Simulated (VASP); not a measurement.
```
Ba
1.0
   -2.57439     2.48139     2.53177
    2.57439    -2.48139     2.53177
    2.57439     2.48139    -2.53177
Ba
1
Cartesian
  0.00000   0.00000   0.00000
```

The base run (VASP): PBE GGA, plane waves, VASP's PBE PAW potentials (set 64). Numerical set-up: 400 eV cut-off, 9×9×9 Γ-centred mesh, first-order Methfessel-Paxton smearing of 0.10 eV, potentials Ba_sv.

One setting is varied; ΔE counts from the most expensive setting. The base run took about 20 core-seconds. Costs are core time on shared hosts, one run each; read them as rough ratios.

Pressures at a finite cut-off, here 400 eV, hold a Pulay part, which wasn't tested here.

```
setting                                                  cost over the base run  electronic steps  ΔE (meV/atom)  pressure (GPa)
-------------------------------------------------------  ----------------------  ----------------  -------------  --------------
KGAMMA = .TRUE., KSPACING = 0.8, KPOINTS file removed                 about 1/7                11          118.8           -0.77
KGAMMA = .TRUE., KSPACING = 0.6, KPOINTS file removed                 about 1/6                11          118.8           -0.77
KGAMMA = .TRUE., KSPACING = 0.3, KPOINTS file removed                 about 1/3                11            8.1           -0.02
base run                                                              reference                11            2.2           -0.13
KGAMMA = .TRUE., KSPACING = 0.25, KPOINTS file removed     within a factor of 2                11           -0.9           -0.16
KGAMMA = .FALSE., KSPACING = 0.16, KPOINTS file removed           about 5 times                11            0.0           -0.16
```

Left out are runs that failed, have no time on record or changed the cell.

The compound is Ba in the bcc structure. The cell was not relaxed at this level, it is distorted from the ideal structure.
